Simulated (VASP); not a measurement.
The system is Ni5C2, a slab with vacuum.

```
Ni C
1.0
     2.49200    0.00000    0.00000
    -1.24600    2.15814    0.00000
     0.00000    0.00000   24.33600
Ni C
5 2
Direct
  0.00000 0.00000 0.26709
  0.33333 0.66667 0.35067
  0.66667 0.33333 0.43425
  0.00000 0.00000 0.51783
  0.33333 0.66667 0.60141
  0.33333 0.66667 0.73291
  0.66667 0.33333 0.73291
```

The cell was built by a generator and needn't be a form met in nature.

Base run:

| Item | Value |
| --- | --- |
| Program | VASP 6.6.1 |
| Functional | rev-vdW-DF2 |
| Potentials or basis | VASP PAW PBE potentials, release 64 (Ni, C) |
| Cutoff | 520 eV |
| k mesh | 12 × 12 × 1 |
| Occupations | fermi-dirac, width 0.05 eV |
| Spin | collinear spin, ferromagnetic start |
| Starting moments | [1.0, 1.0, 1.0, 1.0, 1.0, 0.0, 0.0] μB |

Its results: band gap on the k mesh none (metal or under the smearing width); net moment 3.31 μB per cell; site moments Ni +0.67, +0.69, +0.66; C -0.00, +0.01 μB; largest force 0.304 eV/Å.

Q: The run is repeated on the same cell with these changes: functional from rev-vdW-DF2 to vdW-DF2. What comes out?

A: Band gap on the k mesh none (metal or under the smearing width); net moment 3.16 μB per cell; site moments Ni +0.64, +0.65, +0.63; C -0.00, +0.01 μB; largest force 0.333 eV/Å.

Caveats: the PAW data sets were made with another functional, which shifts forces and pressure a little.

Wall time of the runs with 7 atoms in the input: rev-vdW-DF2 single point, 11 min; vdW-DF2 single point, 11 min. They ran on one MPI rank of Intel Xeon 6975P-C (Granite Rapids). Launch command: `mpirun -np 1 vasp_std > vasp.out`. The times give a sense of scale, and aren't a controlled comparison. The hosts were shared with other jobs, which can slow a run.
